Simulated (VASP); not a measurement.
An input for the unnamed code (written as the equivalent of a VASP run, and not itself run):

Unnamed-code input:
```yaml
crystal:
  lattice:
    - [0.0000000, 2.7911138, 2.7911138]
    - [2.7911138, 0.0000000, 2.7911138]
    - [2.7911138, 2.7911138, 0.0000000]
  atoms:
    - { symbol: Cu, position: [0.0000000, 0.0000000, 0.0000000] }
    - { symbol: Br, position: [0.2500000, 0.2500000, 0.2500000] }
kpoints:
  mp_grid: { grid: [7, 7, 7] }
hamiltonian:
  xc: pbesol
  pseudopotentials: { kind: paw }
scf:
  occupations: { method: gaussian, width: 0.05 }
  max_iter: 100
relax:
  max_steps: 60
  f_tol: 0.01
  cell: {}
output: { forces: true, stress: true, eigenvalues: true }
```

Q: Translate this input to VASP (INCAR, KPOINTS, POSCAR, choice of POTCAR).

A: This is not unique; one that fits is 
### INCAR
```
ALGO  =  Normal
EDIFF  =  1E-6
EDIFFG  =  -0.01
ENCUT  =  400
GGA  =  PS
IBRION  =  2
ISIF  =  3
ISMEAR  =  0
LASPH  =  .TRUE.
LCHARG  =  .FALSE.
LMAXMIX  =  4
LREAL  =  .FALSE.
LWAVE  =  .FALSE.
NELM  =  100
NSW  =  60
PREC  =  Accurate
SIGMA  =  0.05
SYSTEM  =  CuBr
```

KPOINTS:
```
Automatic mesh
0
Gamma
7 7 7
0 0 0
```

### POSCAR
```
CuBr
1
    0.0000000000     2.7911138370     2.7911138370
    2.7911138370     0.0000000000     2.7911138370
    2.7911138370     2.7911138370     0.0000000000
Cu Br
1 1
Direct
  0.0000000000   0.0000000000   0.0000000000
  0.2500000000   0.2500000000   0.2500000000
```

POTCAR, in this order: Cu Br (PBE.64 set). Program: vasp_std.

Limits of the translation: each code has its own PAW files, so the cut-off isn't converted (ENCUT is set for VASP's; basis.ecutwfc is left out, and the unnamed code then takes the one that its files recommend); the unnamed code stops its SCF on the density residual and VASP on the energy change (EDIFF).

The compound is CuBr in the zinc blende structure. It was relaxed first, which changed the volume by -6 %. The start is the result of an earlier pass.
